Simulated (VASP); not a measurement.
Method: LDA (Ceperley-Alder, Perdew-Zunger), VASP's LDA PAW potentials (set 64) (plane waves; VASP 6.6.1).

VASP input:

### KPOINTS
```
Automatic
0
Gamma
8 8 8
```

### POSCAR
```
Ga2O3
1
    2.4987000000     1.4426250000     4.4835500000
   -2.4987000000     1.4426250000     4.4835500000
    0.0000000000    -2.8852500000     4.4835500000
Ga O
4 6
Direct
  0.8417650000   0.8619260000   0.8595070000
  0.1274880000   0.1493370000   0.1573140000
  0.6371820000   0.6585930000   0.6306120000
  0.3645300000   0.3612850000   0.3522870000
  0.7577650000   0.4299070000   0.0688970000
  0.2490850000   0.5520860000   0.9484720000
  0.0626620000   0.7368000000   0.4637910000
  0.9535880000   0.2542800000   0.5309470000
  0.4568520000   0.0399660000   0.7466620000
  0.5490830000   0.9558200000   0.2415110000
```

**INCAR**
```
ISIF  =  2   ! forces and stress, cell fixed
LASPH  =  .True.
SIGMA  =  0.01
LWAVE  =  .False.
LMAXMIX  =  4   ! l cut-off of mixed one-centre charges
PREC  =  Accurate
ALGO  =  Normal
LREAL  =  .False.
EDIFF  =  1E-6
ENCUT  =  200   ! plane-wave cut-off (eV)
ISMEAR  =  0   ! Gaussian
LCHARG  =  .False.
SYSTEM  =  Ga2O3
NELM  =  100   ! most electronic steps
```

POTCAR, in this order: Ga_d O (LDA.64 set). Program: vasp_std.

The run wrote:

### OSZICAR
```
       N       E                     dE             d eps       ncg     rms          rms(c)
DAV:   1     0.683232757347E+03    0.68323E+03   -0.23717E+04 30484   0.153E+03
DAV:   2     0.193758049839E+02   -0.66386E+03   -0.64032E+03 30752   0.430E+02
DAV:   3    -0.688718714852E+02   -0.88248E+02   -0.86879E+02 31328   0.139E+02
DAV:   4    -0.726320525335E+02   -0.37602E+01   -0.37360E+01 35628   0.307E+01
DAV:   5    -0.727059788200E+02   -0.73926E-01   -0.73793E-01 31708   0.392E+00    0.170E+01
DAV:   6    -0.696089061809E+02    0.30971E+01   -0.18665E+00 41164   0.267E+01    0.102E+01
DAV:   7    -0.684092625541E+02    0.11996E+01   -0.15511E+00 45412   0.153E+01    0.135E+00
DAV:   8    -0.683975895750E+02    0.11673E-01   -0.42700E-01 28736   0.717E+00    0.246E-01
DAV:   9    -0.684000544687E+02   -0.24649E-02   -0.44306E-02 33504   0.267E+00    0.135E-01
DAV:  10    -0.684000617268E+02   -0.72581E-05   -0.63678E-03 32404   0.126E+00    0.594E-02
DAV:  11    -0.684001380509E+02   -0.76324E-04   -0.16616E-03 36324   0.372E-01    0.323E-02
DAV:  12    -0.684001322112E+02    0.58397E-05   -0.42235E-04 31004   0.435E-01    0.136E-02
DAV:  13    -0.684001333572E+02   -0.11461E-05   -0.77451E-05 32192   0.107E-01    0.426E-03
DAV:  14    -0.684001333887E+02   -0.31450E-07   -0.17086E-05 26060   0.472E-02    0.230E-03
DAV:  15    -0.684001339600E+02   -0.57126E-06   -0.49220E-06 28992   0.279E-02
   1 F= -.68400134E+02 E0= -.68400134E+02  d E =-.304950E-57
```

**OUTCAR**
```
------------------------ aborting loop because EDIFF is reached ----------------------------------------
  FORCE on cell =-STRESS in cart. coord.  units (eV):
  Direction    XX          YY          ZZ          XY          YZ          ZX
  --------------------------------------------------------------------------------------
  Total     -150.9682456   -151.6720918   -152.5242045     -0.1161744     -0.8133486      0.7944934
  in kB    -2494.3382816  -2505.9674193  -2520.0462564     -1.9194650    -13.4383659     13.1268346
  external PRESSURE =   -2506.7839858 kB  Pullay stress =       0.0000000 kB
  volume of cell :       96.97
      direct lattice vectors                 reciprocal lattice vectors
     2.498700000  1.442625000  4.483550000     0.200104054  0.115530139  0.074345849
    -2.498700000  1.442625000  4.483550000    -0.200104054  0.115530139  0.074345849
     0.000000000 -2.885250000  4.483550000     0.000000000 -0.231060278  0.074345849
 POSITION                                       TOTAL-FORCE (eV/Angst)
 -----------------------------------------------------------------------------------
     -0.05038     -0.02211     11.49223         0.635518      0.489762      0.550404
     -0.05459     -0.05454      1.94648         1.546897      0.478088      0.048355
     -0.05350      0.04984      8.63705         0.731560     -0.571977     -0.301103
      0.00811      0.03064      4.83372        -0.331039     -0.391845     -0.368945
      0.81922      1.51458      5.63389        -1.157834      0.828186     -0.956875
     -0.75711     -1.58079      7.84461        -0.133233      0.546918      0.229245
     -1.68447     -0.18483      5.66386        -0.391758      0.672304     -0.687227
      1.74736      0.21059      7.79606        -0.579595     -1.444185      1.034773
      1.04167     -1.43758      5.57520        -0.838924     -0.463355      0.204931
     -1.01631      1.47419      7.83013         0.518408     -0.143895      0.246443
 -----------------------------------------------------------------------------------
    total drift:                               -0.003476      0.000378      0.001357
  FREE ENERGIE OF THE ION-ELECTRON SYSTEM (eV)
  ---------------------------------------------------
  free  energy   TOTEN  =       -68.4001339600 eV

  energy  without entropy=      -68.4001339600  energy(sigma->0) =      -68.40013396
```
(Selected blocks of OUTCAR.)

File OUTCAR:
```
 val. band max:        4.4420888560   @ k =  -0.2500   0.1250   0.1250

 cond. band min:       6.3286220210   @ k =   0.0000   0.0000   0.0000


 Fermi energy:         4.5524121288

 k-point     1 :       0.0000    0.0000    0.0000
  band No.  band energies     occupation
      1     -15.5995      2.00000
      2     -13.8823      2.00000
      3     -13.8123      2.00000
      4     -13.6622      2.00000
      5     -13.6303      2.00000
      6     -13.3800      2.00000
      7      -8.9776      2.00000
      8      -8.9574      2.00000
      9      -8.8925      2.00000
     10      -8.8613      2.00000
     11      -8.8001      2.00000
     12      -8.7364      2.00000
     13      -8.7303      2.00000
     14      -8.7119      2.00000
     15      -8.6711      2.00000
     16      -8.6553      2.00000
     17      -8.6085      2.00000
     18      -8.5903      2.00000
     19      -8.5216      2.00000
     20      -8.5101      2.00000
     21      -8.4988      2.00000
     22      -8.4382      2.00000
     23      -8.3548      2.00000
     24      -8.2998      2.00000
     25      -7.8429      2.00000
     26      -7.7814      2.00000
     27      -3.2930      2.00000
     28      -2.6238      2.00000
     29      -1.5094      2.00000
     30      -1.2719      2.00000
     31      -0.4643      2.00000
     32       0.2651      2.00000
     33       0.3060      2.00000
     34       0.4442      2.00000
     35       0.9471      2.00000
     36       2.8703      2.00000
     37       3.1674      2.00000
     38       3.2262      2.00000
     39       3.4621      2.00000
     40       3.6478      2.00000
     41       3.8133      2.00000
     42       3.8922      2.00000
     43       3.9308      2.00000
     44       4.2121      2.00000
     45       6.3286      0.00000
     46      10.6245      0.00000
     47      11.0702      0.00000
     48      13.1503      0.00000
     49      14.1201      0.00000
     50      14.2580      0.00000
     51      14.7173      0.00000
...
```

A cut-off of 200 eV is far too low for oxygen, so the energy, forces and gap aren't converged. The stress also carries a Pulay error, which makes up most of the huge negative pressure here and would pull relaxed volumes low.

The cell is that of corundum-type Ga2O3 from a computed database, with the atoms displaced from their ideal sites so that no symmetry is left; the forces and the gap are those of this distorted structure, not of the ideal crystal. How the phase stands against others isn't given here. The cell was not relaxed at this level. The run is one of a series of settings (ENCUT = 200, GGA removed, KPOINTS 8×8×8 Γ-centred mesh, POTCAR Ga_d O (LDA.64 set) against the base run), some of them coarse on purpose.
